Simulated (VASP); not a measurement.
VASP runs on NiSi2 (fluorite) share one base input (PBE GGA, plane waves, VASP's PBE PAW potentials (set 64)) and change the settings named in each case.

### KPOINTS
```
Automatic mesh
0
Gamma
9 9 9
0 0 0
```

**POSCAR**
```
NiSi2
1
    0.0000000000     2.7730300000     2.7697730000
    2.7641380000     0.0000000000     2.7697730000
    2.7641380000     2.7730300000     0.0000000000
Si Ni
2 1
Direct
  0.2500000000   0.2500000000   0.2500000000
  0.7500000000   0.7500000000   0.7500000000
 -0.0072690000   0.0072690000   0.0072690000
```

**INCAR**
```
ENCUT  =  400   ! plane-wave cut-off (eV)
ISIF  =  2
SYSTEM  =  NiSi2
PREC  =  Accurate
LMAXMIX  =  4
ISMEAR  =  1   ! Methfessel-Paxton
LREAL  =  F   ! projection in real space or not
GGA  =  PE
LASPH  =  T   ! aspherical one-centre terms
SIGMA  =  0.1   ! width (eV)
LWAVE  =  F
ALGO  =  Normal   ! blocked Davidson
LCHARG  =  F
NELM  =  100
EDIFF  =  1E-6   ! SCF stop (eV)
```

POTCAR, in this order: Si Ni (PBE.64 set). Program: vasp_std.

| change | E(σ→0) (eV/atom) | pressure (GPa) | largest force (eV/Å) | −TS (eV) | irreducible k-points |
|---|---|---|---|---|---|
| base run | -5.7767 | -6.35 | 0.306 | 0.0007 | 125 |
| KGAMMA = .TRUE., KSPACING = 0.25, KPOINTS file removed | ? | -6.23 | ? | -0.0013 | 95 |
| KGAMMA = .TRUE., KSPACING = 0.8, KPOINTS file removed | -5.6580 | -5.05 | 0.326 | -0.0125 | 8 |
| KGAMMA = .FALSE., KSPACING = 0.16, KPOINTS file removed | -5.7722 | -6.60 | 0.303 | -0.0006 | 343 |
| KGAMMA = .TRUE., KSPACING = 0.2, KPOINTS file removed | -5.7728 | -6.73 | 0.305 | -0.0009 | 171 |
| KGAMMA = .TRUE., KSPACING = 0.4, KPOINTS file removed | -5.7591 | -7.00 | 0.322 | -0.0010 | 27 |

Problem. What belongs in the gaps?

Solution. 
- KGAMMA = .TRUE., KSPACING = 0.25, KPOINTS file removed, E(σ→0) (eV/atom): -5.7723
- KGAMMA = .TRUE., KSPACING = 0.25, KPOINTS file removed, largest force (eV/Å): 0.304

Left out are runs that ran out of time, are held back, or changed the cell or the kind of run, fixed moments of cells without a moment, rows past the twelfth, gaps on odd meshes, pressures of charged cells and columns that move by less than the noise.

The rows differ only in their k-point mesh, so the differences between them are mesh errors, and the pressure and −TS scatter with the mesh rather than follow a smooth trend. The compound is NiSi2 in the fluorite structure. The cell was not relaxed at this level, it is distorted from the ideal structure. The run is not spin-polarised, so no magnetic state was tried.
